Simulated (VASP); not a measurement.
# FeBiO3 (FeBiO3 monolayer) in VASP: single point with LDA+U

Aim: the single point of FeBiO3 (FeBiO3 monolayer) with LDA+U.

Everything below comes from runs of VASP 6.6.1. Logs are shortened: lines on timing, memory, paths and dates and some standing lists are left out, and cuts for length are marked.

## (1) The cell of the first run

The cell holds a slab with vacuum, 15 atoms: a = 5.305 Å, b = 11.254 Å, c = 18.941 Å, α = 90.00°, β = 90.00°, γ = 45.00°.

## (2) Single point, LDA+U, collinear spin, ferromagnetic start

INCAR reads:

```
PREC = Accurate
ENCUT = 520
EDIFF = 1E-6
ISMEAR = -1
SIGMA = 0.05
LREAL = Auto
LASPH = T
NELM = 150
ALGO = Normal
ISIF = 2
LWAVE = F
LCHARG = F
ISPIN = 2
MAGMOM = 3.17 3.17 3.17 0.01 0.01 0.01 0.62 0.62 0.62 0.03 0.03 0.03 0.03 0.03 0.03
LORBIT = 11
LMAXMIX = 4
LDAU = T
LDAUTYPE = 2
LDAUL = 2 -1 -1
LDAUU = 0.9 0 0
LDAUJ = 0 0 0
LDAUPRINT = 1
GGA = CA
NBANDS = 78
KPAR = 8
```

KPOINTS reads:

```
Automatic mesh
0
Gamma
  12 8 1
```

POSCAR reads:

```
FeBiO3
1.0
    3.7514150000      3.7514150000      0.0000000000
    0.0000000000     11.2542450000      0.0000000000
    0.0000000000      0.0000000000     18.9409440000
Fe Bi O
3 3 9
Direct
    0.0000000000      0.0000000000      0.5060950000
    0.0000000000      0.3333333330      0.5060950000
    0.0000000000      0.6666666670      0.5060950000
    0.5000000000      0.0000000000      0.3959680000
    0.5000000000      0.3333333330      0.3959680000
    0.5000000000      0.6666666670      0.3959680000
    0.0000000000      0.0000000000      0.6040320000
    0.0000000000      0.3333333330      0.6040320000
    0.0000000000      0.6666666670      0.6040320000
    0.5000000000      0.8333333330      0.4685450000
    0.5000000000      0.1666666670      0.4685450000
    0.5000000000      0.5000000000      0.4685450000
    0.0000000000      0.1666666670      0.4685450000
    0.0000000000      0.5000000000      0.4685450000
    0.0000000000      0.8333333330      0.4685450000
```

Potentials or basis: VASP PAW LDA potentials, release 64 (Fe, Bi_d, O).

Command:

```bash
$ cat potpaw_LDA.64/Fe/POTCAR potpaw_LDA.64/Bi_d/POTCAR potpaw_LDA.64/O/POTCAR > POTCAR
$ mpirun -np 8 vasp_std > vasp.out
```

OUTCAR:

```text
PREC = Accurate
   ENCUT = 520
   EDIFF = 1E-6
   ISMEAR = -1
   LREAL = Auto
   LASPH = T
   NELM = 150
   ISIF = 2
   ISPIN = 2
   LORBIT = 11
   GGA = CA

 ion  position               nearest neighbor table
   1  0.000  0.000  0.506-   7 1.86  10 2.01  11 2.01  15 2.01  13 2.01   5 3.37   6 3.37   4 3.37
                             4 3.37
   2  0.000  0.333  0.506-   8 1.86  13 2.01  11 2.01  12 2.01  14 2.01   4 3.37   5 3.37   5 3.37
                             6 3.37
   3  0.000  0.667  0.506-   9 1.86  15 2.01  12 2.01  10 2.01  14 2.01   4 3.37   6 3.37   6 3.37
                             5 3.37
   4  0.500  0.000  0.396-  15 2.33  13 2.33  10 2.33  11 2.33   2 3.37   3 3.37   1 3.37   1 3.37
                             5 3.75   6 3.75   5 3.75   6 3.75
   5  0.500  0.333  0.396-  11 2.33  13 2.33  14 2.33  12 2.33   1 3.37   2 3.37   2 3.37   3 3.37
                             4 3.75   6 3.75   4 3.75   6 3.75
   6  0.500  0.667  0.396-  10 2.33  14 2.33  15 2.33  12 2.33   1 3.37   3 3.37   3 3.37   2 3.37
                             4 3.75   4 3.75   5 3.75   5 3.75
   7  0.000  0.000  0.604-   1 1.86
   8  0.000  0.333  0.604-   2 1.86
   9  0.000  0.667  0.604-   3 1.86
  10  0.500  0.833  0.469-   3 2.01   1 2.01   6 2.33   4 2.33
  11  0.500  0.167  0.469-   1 2.01   2 2.01   5 2.33   4 2.33
  12  0.500  0.500  0.469-   2 2.01   3 2.01   6 2.33   5 2.33
  13  0.000  0.167  0.469-   2 2.01   1 2.01   4 2.33   5 2.33
  14  0.000  0.500  0.469-   2 2.01   3 2.01   5 2.33   6 2.33
  15  0.000  0.833  0.469-   3 2.01   1 2.01   6 2.33   4 2.33

  LATTYP: Found a base centered orthorhombic cell.
 ALAT       =     5.3053019711
 B/A-ratio  =     3.0000000000
 C/A-ratio  =     3.5701914996

  Lattice vectors:

 A1 = (   7.5028300000,  -3.7514150000,   0.0000000000)
 A2 = (  -3.7514150000,   7.5028300000,   0.0000000000)
 A3 = (   0.0000000000,   0.0000000000,  18.9409440000)

Analysis of symmetry for initial positions (statically):
=====================================================================
 Subroutine PRICEL returns following result:

  LATTYP: Found a simple tetragonal cell.
 ALAT       =     3.7514150000
 C/A-ratio  =     5.0490132390
[... 12 lines left out ...]
 Subroutine GETGRP returns: Found  4 space group operations
 (whereof  4 operations were pure point group operations)
 out of a pool of  8 trial point group operations.

The static configuration has the point symmetry C_2v.

Analysis of symmetry for dynamics (positions and initial velocities):
=====================================================================
[... 317 lines left out ...]
      5     -27.0884      1.00000
      6     -27.0103      1.00000
[... 3641 lines left out ...]
     72      -0.8491      0.00000
     73      -0.7047      0.00000

 [... further k-points ...]

 [bands above 73 left out]

------------------------ aborting loop because EDIFF is reached ----------------------------------------

  FORCE on cell =-STRESS in cart. coord.  units (eV):
  Direction    XX          YY          ZZ          XY          YZ          ZX
  --------------------------------------------------------------------------------------
  -------------------------------------------------------------------------------------
  Total       -8.0827067     -8.0827067    -34.5512179      0.0224653      0.0000000      0.0000000
  in kB      -16.1940064    -16.1940064    -69.2246624      0.0450101      0.0000000      0.0000000
  external PRESSURE =     -33.8708918 kB  Pullay stress =       0.0000000 kB

 VOLUME and BASIS-vectors are now :
 -----------------------------------------------------------------------------
  energy-cutoff  :      520.00
  volume of cell :      799.67
      direct lattice vectors                 reciprocal lattice vectors
     3.751415000  3.751415000  0.000000000     0.266566082  0.000000000  0.000000000
     0.000000000 11.254245000  0.000000000    -0.088855361  0.088855361  0.000000000
     0.000000000  0.000000000 18.940944000     0.000000000  0.000000000  0.052795679

 POSITION                                       TOTAL-FORCE (eV/Angst)
 -----------------------------------------------------------------------------------
      0.00000      0.00000      9.58592        -0.000000      0.000000      4.499014
      0.00000      3.75141      9.58592        -0.000000     -0.000000      4.499014
      0.00000      7.50283      9.58592         0.000000      0.000000      4.499014
      1.87571      1.87571      7.50001        -0.000000      0.000000      1.819842
      1.87571      5.62712      7.50001        -0.000000      0.000000      1.819842
      1.87571      9.37854      7.50001        -0.000000      0.000000      1.819842
      0.00000      0.00000     11.44094        -0.000000      0.000000     -4.669072
      0.00000      3.75141     11.44094        -0.000000      0.000000     -4.669072
      0.00000      7.50283     11.44094         0.000000     -0.000000     -4.669072
      1.87571     11.25424      8.87468        -0.000000     -0.000000     -0.824892
      1.87571      3.75142      8.87468        -0.000000      0.000000     -0.824892
      1.87571      7.50283      8.87468        -0.000000      0.000000     -0.824892
      0.00000      1.87571      8.87468         0.000000     -0.000000     -0.824892
      0.00000      5.62712      8.87468        -0.000000     -0.000000     -0.824892
      0.00000      9.37854      8.87468        -0.000000      0.000000     -0.824892
 -----------------------------------------------------------------------------------
    total drift:                               -0.000003      0.000001     -0.000410

  FREE ENERGIE OF THE ION-ELECTRON SYSTEM (eV)
  ---------------------------------------------------
  free  energy   TOTEN  =       -95.9235666748 eV

  energy  without entropy=      -95.7640499200  energy(sigma->0) =      -95.84380830

 total charge

# of ion       s       p       d       tot
------------------------------------------
    1        0.378   0.516   6.059   6.953
    2        0.378   0.516   6.059   6.953
    3        0.378   0.516   6.059   6.953
    4        1.552   1.067   9.985  12.603
    5        1.552   1.067   9.985  12.603
    6        1.552   1.067   9.985  12.603
    7        1.593   3.117   0.000   4.710
    8        1.593   3.117   0.000   4.710
    9        1.593   3.117   0.000   4.710
   10        1.576   3.358   0.000   4.934
   11        1.576   3.358   0.000   4.934
   12        1.576   3.358   0.000   4.934
   13        1.576   3.358   0.000   4.934
   14        1.576   3.358   0.000   4.934
   15        1.576   3.358   0.000   4.934
--------------------------------------------------
tot         20.022  34.247  48.132 102.401

 magnetization (x)

# of ion       s       p       d       tot
------------------------------------------
    1        0.017   0.054   3.086   3.157
    2        0.017   0.054   3.086   3.157
    3        0.017   0.054   3.086   3.157
    4       -0.002   0.020  -0.003   0.015
    5       -0.002   0.020  -0.003   0.015
    6       -0.002   0.020  -0.003   0.015
    7        0.006   0.567   0.000   0.573
    8        0.006   0.567   0.000   0.573
    9        0.006   0.567   0.000   0.573
   10        0.011   0.015   0.000   0.027
   11        0.011   0.015   0.000   0.027
   12        0.011   0.015   0.000   0.027
   13        0.011   0.015   0.000   0.027
   14        0.011   0.015   0.000   0.027
   15        0.011   0.015   0.000   0.027
--------------------------------------------------
tot          0.134   2.013   9.248  11.394
```

It took 41 min on 8 MPI ranks of Intel Xeon Platinum 8559C (Emerald Rapids), shared host; peak memory 2.6 GiB.

Results:

```
Free energy                                           : -95.9236 eV
Largest force                                         : 4.669 eV/Å
Net moment                                            : 12.04 μB per cell
Site moments                                          : Fe +3.16; Bi +0.01; O +0.57, +0.03 μB
Valence electrons inside the program's atomic spheres : Fe 6.95; Bi 12.60; O 4.71, 4.93
```

Forces on the atoms (eV/Å):
```
Fe   0.000  0.000  4.499
Fe   0.000  0.000  4.499
Fe   0.000  0.000  4.499
Bi   0.000  0.000  1.820
Bi   0.000  0.000  1.820
Bi   0.000  0.000  1.820
O    0.000  0.000 -4.669
O    0.000  0.000 -4.669
O    0.000  0.000 -4.669
O    0.000  0.000 -0.825
O    0.000  0.000 -0.825
O    0.000  0.000 -0.825
O    0.000  0.000 -0.825
O    0.000  0.000 -0.825
O    0.000  0.000 -0.825
```

Eigenvalues of the final occupation matrices:
```csv
site,spin,trace,eigenvalues
site 1 d,1,4.59,0.87 0.89 0.94 0.94 0.95
site 1 d,2,1.50,0.07 0.27 0.38 0.39 0.39
site 2 d,1,4.59,0.87 0.89 0.94 0.94 0.95
site 2 d,2,1.50,0.07 0.27 0.38 0.39 0.39
site 3 d,1,4.59,0.87 0.89 0.94 0.94 0.95
site 3 d,2,1.50,0.07 0.27 0.38 0.39 0.39
```

Caveat: spin-orbit coupling is left out, which moves the levels of the heavy elements; only a ferromagnetic start was run, and an antiferromagnetic order may lie lower in energy.
